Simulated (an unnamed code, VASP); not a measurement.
# GaN in two plane-wave programs

Aim: how closely do two programs agree when they are given the same cell, functional and k mesh? The cell is taken from a series of runs on this material, whose earlier steps may have relaxed, scaled, displaced or heated it; both programs get it as it stands.

Main program and level: unnamed code; plane waves, with VASP 6.6.1 beside it; HSE06.

## (1) Starting point

Symmetry: Fm-3m, No. 225, cubic system. The conventional cell has a = 4.276 Å, b = 4.276 Å, c = 4.276 Å, α = 90.00°, β = 90.00°, γ = 90.00°. Nearest to Ga lie 6 N at 2.14 Å. N has 6 Ga at 2.14 Å nearest. Farther neighbours and most contacts between anions are not listed.

## (2) the unnamed code: single point, HSE06

The unnamed code runs on its PAW soft_1 files.

With cell and atoms fixed, the geometry can't cause a difference; cores, projectors, grids and the points listed under the comparison can.

Input file input.yaml:

```yaml
crystal:
  lattice:
    - [0.0, 2.1378238657, 2.1378238657]
    - [2.1378238657, 0.0, 2.1378238657]
    - [2.1378238657, 2.1378238657, 0.0]
  atoms:
    - { symbol: Ga, position: [0.0, 0.0, 0.0] }
    - { symbol: "N", position: [0.5, 0.5, 0.5] }
kpoints:
  mp_grid: { grid: [8, 8, 8] }
scf:
  occupations: { method: fermi_dirac, width: 0.02 }
hamiltonian:
  xc: hse06
  pseudopotentials: { kind: paw, paw: { folder: soft_1 } }
basis:
  ecutwfc: 600
output:
  forces: true
  stress: true
  write_density: true
  write_potential: true
  elf: true
  volumetric_format: npy
```

The run is started by

```sh
> dft run input.yaml --threads 8 --pin off --max-ram 18432MiB --backend cpu --events-out ev --progress --plain --runs-dir out
```

Numbers of over 12 decimals in the logs are rounded to 6 here.

The log of the run:

```text
Warning: output.stress: scf.convergence.dr2_threshold = 1e-7 eV (the SCF's general default) is looser than the 2e-10 eV advised for a printed stress (1e-10 eV for each atom of the cell: 2). What an SCF threshold leaves in a stress goes as its square root, and in the free energy as the threshold itself, and one threshold admits the most on a small cell: [figures from the program's tests cut] Set scf.convergence.dr2_threshold to 2e-10 eV or tighter. The threshold is an SCF's pass mark: one that does not reach it within its budget of iterations ends unconverged, or closes short of it on a stop that the run arms, and scf.convergence.dr2_threshold's page says what that costs each kind of run
Warning: output.stress: scf.exx.energy_threshold = 1e-6 eV is looser than the 2e-8 eV advised for a stress under a hybrid functional (1e-8 eV for each atom of the cell: 2). Every SCF of the exchange loop can meet its threshold on dr2 while the loop round them stops early: no threshold on dr2 bounds what that leaves in the stress. Set scf.exx.energy_threshold to 2e-8 eV or tighter. The threshold is the loop's pass mark: a loop that does not reach it within its budget of cycles ends unconverged, and scf.exx.energy_threshold's page has the law
Engine: dft, aarch64-unknown-linux-gnu
Pseudopotentials: kind: paw
Pseudopotential: Ga, paw, valence charge 13, recommended cutoff 420 eV (normal), soft_1/Ga.paw
Pseudopotential: N, paw, valence charge 5, recommended cutoff 420 eV (normal), soft_1/N.paw
Functional definition: HSE06
  parameter a = 0.25
  parameter omega = 0.11/bohr
  exchange = pbe_x - a*pbe_x_sr(omega) + a*exact_x_sr(omega)
  correlation = pbe_c
Crystal: 2 atoms, lattice volume = 19.541 Å³
Basis set: ecut = 600 eV, 645 PW (Γ), exchange–correlation on 50×50×50 points (8 copies of the dense FFT grid, shifted against one another)
Bands: 13, of which v1, the nominal top of the filled ones, is band 9 counted from 1 (8 counted from 0)
Symmetry: 48 space group operations
Space group: Fm-3m (ITA 225), of the structure as read, at distance tolerance 2.7e-5 Å
k-points: 29 of 512
Non-local potential: Ga, projectors of the file, l = 0: 2, l = 1: 2, l = 2: 3, l = 3: 1
Non-local potential: N, projectors of the file, l = 0: 2, l = 1: 2, l = 2: 1
PAW form: soft (Blöchl's): semilocal exchange-correlation on the pseudo side does not see the compensation charge
PAW frozen core: Ga, regenerated for the run's functional, and the local potential with it (the file was generated under x = pbe(κ = 0.804, μ = 0.219515), c = pbe(β = 0.066725))
PAW frozen core: N, regenerated for the run's functional, and the local potential with it (the file was generated under x = pbe(κ = 0.804, μ = 0.219515), c = pbe(β = 0.066725))
PAW one-centre angular grid: Ga, 590 points (default); XC on 64 Gauss nodes
PAW one-centre angular grid: N, 110 points (default); XC on 64 Gauss nodes
Initial density: superposition of atomic densities (chi_scale 0.1, normalization cell, long waves kept (reshape's long-wave potential 0.00 eV rms))
Initial wavefunctions: pseudopotential atomic-orbital guess
Functional: x = pbe(κ = 0.804, μ = 0.219515), c = pbe(β = 0.066725), warm-up for x = pbe(κ = 0.804, μ = 0.219515) + 0.25 (exact − pbe) at short range (hse, ω = 0.207870 Å⁻¹), c = pbe(β = 0.066725); HSE06 as pw.x's `hse` composes it (authors' and Libxc's form: `xc: wpbeh`)
SCF iter   1: F=—  HF=-4167.452736 eV  |F-HF|=—  |Δ(HF+E_count)|=         —  Δρ=1.17e-1  dr2=1.89e0  ethr=1.00e-1  ⟨swp⟩=4.6  Hψ=1041  notcnv=0
preconditioner: auto → none  [insulator: Δε(μ)=1.690 eV  Ē_g=19.132 eV  σ=0.020 eV  W_gap=1.00  n_scr=8 (ndim 8)  ℏωp=35.6 eV  f_vac=0.000  D(μ)=0.00/eV (n_scr^D=0)]
SCF iter   2: F=—  HF=-4167.046241 eV  |F-HF|=—  |Δ(HF+E_count)|=   4.06e-1  Δρ=5.31e-2  dr2=3.49e-1  ethr=1.05e-2  ⟨swp⟩=3.1  Hψ=798  notcnv=0
iter 3 solved again at ethr=1.52e-5 eV; its pass at ethr=1.94e-3 eV (dr2=2.74e-3 eV) is discarded
SCF iter   3: F=—  HF=-4166.978828 eV  |F-HF|=—  |Δ(HF+E_count)|=   6.74e-2  Δρ=5.99e-3  dr2=2.70e-3  ethr=1.52e-5  ⟨swp⟩=4.1  Hψ=2048  notcnv=0  defer=3
SCF iter   4: F=—  HF=-4166.976384 eV  |F-HF|=—  |Δ(HF+E_count)|=   2.44e-3  Δρ=2.06e-3  dr2=4.94e-4  ethr=1.50e-5  ⟨swp⟩=4.0  Hψ=1235  notcnv=0
SCF iter   5: F=—  HF=-4166.975908 eV  |F-HF|=—  |Δ(HF+E_count)|=   4.76e-4  Δρ=4.42e-4  dr2=2.14e-5  ethr=2.75e-6  ⟨swp⟩=4.0  Hψ=1038  notcnv=0
SCF iter   6: F=-4166.975901 eV  HF=-4166.975902 eV  |F-HF|=2.94e-7  |Δ(HF+E_count)|=   6.40e-6  Δρ=7.33e-5  dr2=4.04e-7  ethr=1.19e-7  ⟨swp⟩=4.0  Hψ=1036  notcnv=0
SCF 1 stopped early in 6 iterations: F = -4166.975901 eV  dr2 = 4.04e-7
  greatest PAW one-centre occupation: 0.996 electrons in one spin orbital (limit 2), on the Ga atom at site 0 (counted from 0), in its partial waves of l = 2
Initial density: handed on by an earlier stage of this run
Initial wavefunctions: those handed on with the density
Functional: x = pbe(κ = 0.804, μ = 0.219515) + 0.25 (exact − pbe) at short range (hse, ω = 0.207870 Å⁻¹), c = pbe(β = 0.066725); HSE06 as pw.x's `hse` composes it (authors' and Libxc's form: `xc: wpbeh`)
Exchange kernel: α = 0.2500, screened, ω = 0.2079 Å⁻¹, Wigner–Seitz truncation, v(0) = 1046.6660 eV·Å³, q-mesh 8×8×8, nearest image of the exchange supercell L = 24.19 Å, pair-density grid 15×15×15, without the augmentation charges, whose exchange is taken in its separable form by FFT convolution over the k-point mesh (sized by the pseudopotential files, 20×20×20 at the most), smooth part of the exact exchange by density-matrix convolution
Frozen-core exchange: fock
SCF iter   1: F=—  HF=-4167.437306 eV  |F-HF|=—  |Δ(HF+E_count)|=         —  Δρ=2.15e-2  dr2=3.23e-2  ethr=2.25e-8  ⟨swp⟩=6.8  Hψ=2155  notcnv=0
preconditioner: auto → none  [insulator: Δε(μ)=1.544 eV  Ē_g=22.347 eV  σ=0.020 eV  W_gap=1.00  n_scr=8 (ndim 8)  ℏωp=35.6 eV  f_vac=0.000  D(μ)=0.00/eV (n_scr^D=0)]
SCF iter   2: F=—  HF=-4167.425268 eV  |F-HF|=—  |Δ(HF+E_count)|=   1.20e-2  Δρ=4.61e-3  dr2=5.45e-3  ethr=2.25e-8  ⟨swp⟩=5.1  Hψ=1645  notcnv=0
SCF iter   3: F=—  HF=-4167.434212 eV  |F-HF|=—  |Δ(HF+E_count)|=   8.94e-3  Δρ=3.37e-3  dr2=1.35e-3  ethr=2.25e-8  ⟨swp⟩=5.0  Hψ=1653  notcnv=0
SCF iter   4: F=—  HF=-4167.434064 eV  |F-HF|=—  |Δ(HF+E_count)|=   1.48e-4  Δρ=8.79e-4  dr2=8.85e-5  ethr=2.25e-8  ⟨swp⟩=4.1  Hψ=1256  notcnv=0
SCF iter   5: F=—  HF=-4167.434383 eV  |F-HF|=—  |Δ(HF+E_count)|=   3.19e-4  Δρ=6.13e-4  dr2=5.28e-5  ethr=2.25e-8  ⟨swp⟩=5.0  Hψ=1429  notcnv=0
SCF iter   6: F=-4167.434363 eV  HF=-4167.434363 eV  |F-HF|=1.13e-7  |Δ(HF+E_count)|=   1.98e-5  Δρ=3.92e-5  dr2=1.04e-6  ethr=2.25e-8  ⟨swp⟩=4.0  Hψ=1101  notcnv=0
SCF 2 stopped early in 6 iterations: F = -4167.434363 eV  dr2 = 1.04e-6
hybrid outer 1: dexx = +1.092e-2 eV, tail = 3.59e-5 eV
Exchange kernel: α = 0.2500, screened, ω = 0.2079 Å⁻¹, Wigner–Seitz truncation, v(0) = 1046.6660 eV·Å³, q-mesh 8×8×8, nearest image of the exchange supercell L = 24.19 Å, pair-density grid 15×15×15, without the augmentation charges, whose exchange is taken in its separable form by FFT convolution over the k-point mesh (sized by the pseudopotential files, 20×20×20 at the most), smooth part of the exact exchange by density-matrix convolution
Frozen-core exchange: fock
SCF iter   1: F=—  HF=-4167.433979 eV  |F-HF|=—  |Δ(HF+E_count)|=         —  Δρ=8.76e-5  dr2=1.47e-6  ethr=9.97e-7  ⟨swp⟩=4.1  Hψ=890  notcnv=0
preconditioner: auto → none  [insulator: Δε(μ)=1.632 eV  Ē_g=22.214 eV  σ=0.020 eV  W_gap=1.00  n_scr=8 (ndim 8)  ℏωp=35.6 eV  f_vac=0.000  D(μ)=0.00/eV (n_scr^D=0)]
SCF iter   2: F=—  HF=-4167.433980 eV  |F-HF|=—  |Δ(HF+E_count)|=   2.91e-7  Δρ=1.75e-5  dr2=6.89e-8  ethr=7.28e-9  ⟨swp⟩=4.0  Hψ=955  notcnv=0
SCF iter   3: F=—  HF=-4167.433980 eV  |F-HF|=—  |Δ(HF+E_count)|=   5.40e-7  Δρ=1.01e-5  dr2=1.34e-8  ethr=1.28e-10  ⟨swp⟩=4.1  Hψ=1259  notcnv=0
SCF iter   4: F=-4167.433980 eV  HF=-4167.433980 eV  |F-HF|=5.24e-10  |Δ(HF+E_count)|=  8.89e-10  Δρ=1.17e-6  dr2=5.56e-10  ethr=7.04e-11  ⟨swp⟩=3.0  Hψ=714  notcnv=0
SCF 3 converged in 4 iterations: F = -4167.433980 eV  dr2 = 5.56e-10
  Residual-converged pass: ⟨swp⟩=3.0  Hψ=809  notcnv=0  max |occ|·‖R‖ = 2.3e-6 eV (tolerance 2.4e-6 eV)  dr2=6.15e-10  dr2_onsite=7.95e-10  max |Δocc| = 4.6e-27
hybrid outer 2: dexx = +4.621e-7 eV, tail = 1.88e-8 eV, Δε = 3.34e-3 eV (about 9.07e-5 eV left of the loop's levels)
hybrid SCF converged: 2 outer / 10 inner (+6 warm-up), last move |dexx| = 4.62e-7 eV, tail = 1.88e-8 eV
Stability not checked: this state was not tested for a lower state beside it, because the functional holds exact exchange (a hybrid, or Hartree-Fock), whose exchange loop this test does not read (fock_operator; see scf.lower_state_search)
Free energy (F): -4167.433980 eV
Frozen-core exchange: fock
Harris-Foulkes:  -4167.433980 eV  (|F-HF|=5.24e-10)
Internal energy: -4167.433980 eV  (E = F + TS)
E sigma→0 (E₀):  -4167.433980 eV
Fermi energy:    12.621719 eV
--- Per-component energies (eV) ---
  E_band       = -4.492691
  E_kinetic    = 239.084079
  E_local      = -1161.305054  (includes V_loc(G=0)·N_el)
  E_nonlocal   = -52.324026
  E_hartree    = 795.867626
  E_xc         = -97.907259
  E_vxc        = -104.053085  (∫ρ·V_xc dr)
  E_exx        = -61.891473  (= α·E_x^exact, valence–valence)
  E_paw        = -2092.716336  (= ΣΔE_a)
  E_vpaw       = -393.846275  (= ΣTr[D̂ρ^β])
  E_aug_tail   = 0.000016  (compensation charges beyond the density's cutoff)
  E_ewald      = -1736.331666
  E_core_change = 0.090104  (= ΣΔE_core)
  E_smearing   = -0.000000  (= −TS)
  E_closure    = 0.000009  (closes the sum)
  Σ components = -4167.433980   (vs F -4167.433980, Δ=0.00e0)
--- Forces (eV/Å), atoms counted from 1 ---
  atom   1  Ga    -0.00000000     0.00000000     0.00000000
  atom   2  N      0.00000000    -0.00000000    -0.00000000
  max |Σ_I F_I| component: 1.10e-29 eV/Å
--- Stress (GPa, compression-positive) ---
      -10.471780      -0.000000      -0.000000
        0.000000     -10.471780       0.000000
        0.000000       0.000000     -10.471780
  P = ⅓ Tr σ = -10.4718 GPa (-104.718 kbar)
--- Band table (eV; the first three rows and the last of 29) ---
  k-point 0: bands = [... 5 lower, -4.5756, 11.3285, 11.3285, 11.3285, 14.9000, 27.6388]
  k-point 1: bands = [... 5 lower, -4.5723, 9.5722, 11.3525, 11.3525, 16.2917, 24.7742]
  k-point 2: bands = [... 5 lower, -4.5123, 6.7553, 11.4310, 11.4310, 17.7220, 22.8604]
  k-point 28: bands = [... 5 lower, -1.1432, 6.2227, 6.2227, 7.1093, 18.1115, 23.0219]
  guard bands above this table: 2 of the run's 13 bands. The solve was not asked for them (output.publish_guard_bands: true or output.eigenvalues: true publishes all)
```

Together with a second run for the bands (not shown), it took 3.6 min on 8 threads of Arm Neoverse V1, shared host.

The run ends at a pressure of -10.47 GPa.

(Continued in part 2 of 2.)

[Lines on the potential files, build, host, timing and source positions are cut from VASP's logs without a mark.]

[Logs are printed without paths, hosts, clocks, repeated set-up lines and the standing remarks that a program may print on its own settings, such as how far it seeks lower states.]

[Hosts, paths, dates, database ids (printed as entryN), source tags and the programs' standing remarks are cut or masked in the printed files.]

[VASP runs that did not converge can be left out without a line of their own.]
